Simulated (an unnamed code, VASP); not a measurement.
# Cross-check of BaH2 (rutile type (invented)) between VASP and the unnamed code, part 2 of 2

Wanted: the spread between two codes on one cell, functional and k mesh. The cell is generated by rule, not measured, and may not be a known phase. The two relaxations start from unlike cells of this crystal (the structure described is the unnamed code's start), so only their ends are compared.

VASP 6.6.1 and the unnamed code.

So far: The structure; VASP: relaxation of cell and atoms, LDA, pair 1; the unnamed code: relaxation of cell and atoms, LDA, pair 1; Differences.

## Step 5: VASP: relaxation of cell and atoms, LDA, pair 2

Level of this step: LDA; plane waves and PAW (Ba_sv, H); invented cell (VASP).

The relaxed volume is the usual yardstick between codes: in a stiff, nearly cubic crystal its relative difference is about their pressure difference at one cell divided by the bulk modulus. Its start cell is another than that of the pair before, and may be another structure of the material.

The input, INCAR:

```
SYSTEM = BaH2
PREC = Accurate
ENCUT = 500
EDIFF = 1E-07
NELM = 120
ISMEAR = 0
SIGMA = 0.02
LREAL = .FALSE.
ALGO = Normal
GGA = PW92
NBANDS = 18
LORBIT = 11
LWAVE = .FALSE.
LCHARG = .FALSE.
ISIF = 3
IBRION = 2
NSW = 80
EDIFFG = -0.005
LASPH = .TRUE.
GGA_COMPAT = .FALSE.
NELMIN = 4
EFERMI = MIDGAP
KPAR = 2
```

The input, POSCAR:

```
BaH2
1.0
    5.7222695922      0.0000000000      0.0000000000
    0.0000000000      5.7222695922      0.0000000000
    0.0000000000      0.0000000000      4.3439980323
Ba H
2 4
Direct
    0.0000000000      0.0000000000      0.0000000000
    0.5000000000      0.5000000000      0.5000000000
    0.3192412231      0.3192412231      0.0000000000
    0.6807587769      0.6807587769      0.0000000000
    0.8192412231      0.1807587769      0.5000000000
    0.1807587769      0.8192412231      0.5000000000
```

The input, KPOINTS:

```
Automatic mesh
0
Gamma
4 4 8
0 0 0
```

PAW data sets: Ba_sv and H (LDA family, release 64).

Run with:

```console
$ mpirun -np 2 vasp_std
```

Numbers of over 12 decimals in the logs are rounded to 6 here.

The log of the run:

```text
[banner, memory and clock lines left out]
running    2 mpi-ranks, on    1 nodes
[...]
[... a notice as in an earlier step ...]

 LDA part: xc-table for (Slater(with rela. corr.)+PW92), standard interpolation
 POSCAR, INCAR and KPOINTS ok, starting setup
[...]
entering main loop
       N       E                     dE             d eps       ncg     rms          rms(c)
DAV:   1     0.140006129031E+03    0.14001E+03   -0.95559E+03  1080   0.107E+03
DAV:   2    -0.107042519435E+02   -0.15071E+03   -0.14650E+03  1528   0.197E+02
DAV:   3    -0.221310727518E+02   -0.11427E+02   -0.11408E+02  1376   0.619E+01
DAV:   4    -0.225615517067E+02   -0.43048E+00   -0.43035E+00  1750   0.907E+00
[...]
DAV:  12    -0.202294782542E+02    0.12756E-05   -0.21239E-05  1332   0.168E-02    0.298E-03
DAV:  13    -0.202294781457E+02    0.10856E-06   -0.16240E-06  1078   0.469E-03    0.160E-03
DAV:  14    -0.202294781426E+02    0.30511E-08   -0.14702E-07   958   0.171E-03
   1 F= -.20229478E+02 E0= -.20229478E+02  d E =-.202295E+02
[... from here on, the cycles between the ionic steps are left out ...]
   2 F= -.20229518E+02 E0= -.20229518E+02  d E =-.397615E-04
   3 F= -.20229546E+02 E0= -.20229546E+02  d E =-.676047E-04
   4 F= -.20229568E+02 E0= -.20229568E+02  d E =-.220633E-04
   5 F= -.20229588E+02 E0= -.20229588E+02  d E =-.421158E-04
   6 F= -.20229607E+02 E0= -.20229607E+02  d E =-.194903E-04
 trial-energy change:   -0.000019  1 .order   -0.000019   -0.000024   -0.000015
 step:   5.6205(harm=  5.6205)  dis= 0.00190  next Energy=   -20.229622 (dE=-0.337E-04)
 reached required accuracy - stopping structural energy minimisation
```

Parts of OUTCAR (step 5):

```text
  Total        0.0032014      0.0032014     -0.0083257     -0.0000000      0.0000000      0.0000000
  in kB        0.0361689      0.0361689     -0.0940625     -0.0000000      0.0000000      0.0000000
  external PRESSURE =      -0.0072416 kB  Pullay stress =       0.0000000 kB

 POSITION                                       TOTAL-FORCE (eV/Angst)
 -----------------------------------------------------------------------------------
      0.00000      0.00000      0.00000        -0.000000     -0.000000      0.000000
      2.85494      2.85494      2.17486        -0.000000     -0.000000      0.000000
      1.82442      1.82442      4.34972         0.003243      0.003243      0.000000
      3.88546      3.88546      0.00000        -0.003243     -0.003243     -0.000000
      4.67936      1.03052      2.17486         0.003243     -0.003243      0.000000
      1.03052      4.67936      2.17486        -0.003243      0.003243      0.000000
 -----------------------------------------------------------------------------------
    total drift:                                0.000000     -0.000000     -0.000000

  FREE ENERGIE OF THE ION-ELECTRON SYSTEM (eV)
  ---------------------------------------------------
  free  energy   TOTEN  =       -20.2296073534 eV

  energy  without entropy=      -20.2296073534  energy(sigma->0) =      -20.22960735

[... 1 part as in an earlier step ...]

[... 3 further parts left out ...]
[key lines of the parts left out:]
E-fermi :   0.0903
```

## Step 6: unnamed code: relaxation of cell and atoms, LDA, pair 2

Its own start cell and the same functional (in two slightly different forms), mesh and smearing now go to the unnamed code, which takes its cutoff from its data sets.

The two relaxations start from unlike cells of this crystal, so only their ends are compared.

The input, input.yaml:

```yaml
crystal:
  lattice:
    - [6.38, 0.0, 0.0]
    - [0.0, 6.38, 0.0]
    - [0.0, 0.0, 4.147]
  atoms:
    - { symbol: Ba, position: [0.0, 0.0, 0.0] }
    - { symbol: Ba, position: [0.5, 0.5, 0.5] }
    - { symbol: H, position: [0.305, 0.305, 0.0] }
    - { symbol: H, position: [0.695, 0.695, 0.0] }
    - { symbol: H, position: [0.805, 0.195, 0.5] }
    - { symbol: H, position: [0.195, 0.805, 0.5] }
kpoints:
  mp_grid: { grid: [4, 4, 8] }
hamiltonian:
  xc: lda
scf:
  occupations: { method: gaussian, width: 0.02 }
output:
  forces: true
  stress: true
  eigenvalues: true
  write_density: true
  write_potential: true
  elf: true
  volumetric_format: npy
relax:
  adjacent_minimum: "off"
  f_tol: 0.005
  max_steps: 80
  cell: { stress_tol: 0.05 }
```

Run with:

```console
$ dft run input.yaml --threads 4 --pin off --max-ram 9216MiB --backend cpu --events-out ev --progress --plain --runs-dir out
```

The log of the run:

```text
[...]
Crystal: 6 atoms, lattice volume = 168.801 Å³
Basis set: ecut = 420 eV, 3321 PW (Γ)
Bands: 18, of which v1, the nominal top of the filled ones, is band 12 counted from 1 (11 counted from 0)
Symmetry: 16 space group operations
[...]
k-points: 30 of 128
[...]
cell:  # Å, volume = 139.6987 Å³
    - [5.676829, 0, 0.0]
    - [0.0, 5.676829, 0.0]
    - [0.0, 0.0, 4.334919]
  atoms:
    - { symbol: Ba, position: [-3.1721693656838016e-19, 3.625336417924377e-19, 0.0] }
    - { symbol: Ba, position: [0.5, 0.5, 0.500000] }
    - { symbol: H, position: [0.320250, 0.320250, 0.0] }
    - { symbol: H, position: [0.679750, 0.679750, 0.0] }
    - { symbol: H, position: [0.820250, 0.179750, 0.500000] }
    - { symbol: H, position: [0.179750, 0.820250, 0.500000] }
[key lines of the parts left out:]
SCF converged after 4 iterations
Free energy (F): -11623.558125 eV
Fermi energy:    3.923656 eV
P = ⅓ Tr σ = -0.0165 GPa (-0.165 kbar)
```

Run time: 9.8 s. Hardware: 4 threads of Intel Xeon Platinum 8259CL at 2.50GHz (Skylake/Cascade Lake), shared host; peak memory 0.55 GiB.

## Step 7: Comparison

The two programs side by side:

| quantity | unnamed code | VASP | difference |
| --- | --- | --- | --- |
| volume (Å³) | 139.70 | 141.81 | -1.49 % |
| edge a after relaxation, in the typed setting (Å) | 5.677 | 5.710 | -0.58 % |
| edge c after relaxation, in the typed setting (Å) | 4.335 | 4.350 | -0.34 % |

## Step 8: Results

```
difference in volume (relaxation of cell and atoms, LDA, pair 1) : -1.3 %
difference in volume (relaxation of cell and atoms, LDA, pair 2) : -1.5 %
```

The difference in volume is -1.5 % (relaxation of cell and atoms, LDA, pair 2), beyond the 1.2 % picked in this series as the mark of a large difference, as far as the stopping tolerances let one tell. What causes the difference of the relaxation of cell and atoms, LDA, pair 1 pair stays open here. What causes the difference of the relaxation of cell and atoms, LDA, pair 2 pair stays open here. How closely two codes agree says nothing of how well the functional describes the real material.

[Lines on the potential files, build, host, timing and source positions are cut from VASP's logs without a mark.]

[Logs are printed without paths, hosts, clocks, repeated set-up lines and the standing remarks that a program may print on its own settings, such as how far it seeks lower states.]

[Hosts, paths, dates, database ids (printed as entryN), source tags and the programs' standing remarks are cut or masked in the printed files.]

[VASP runs that did not converge can be left out without a line of their own.]
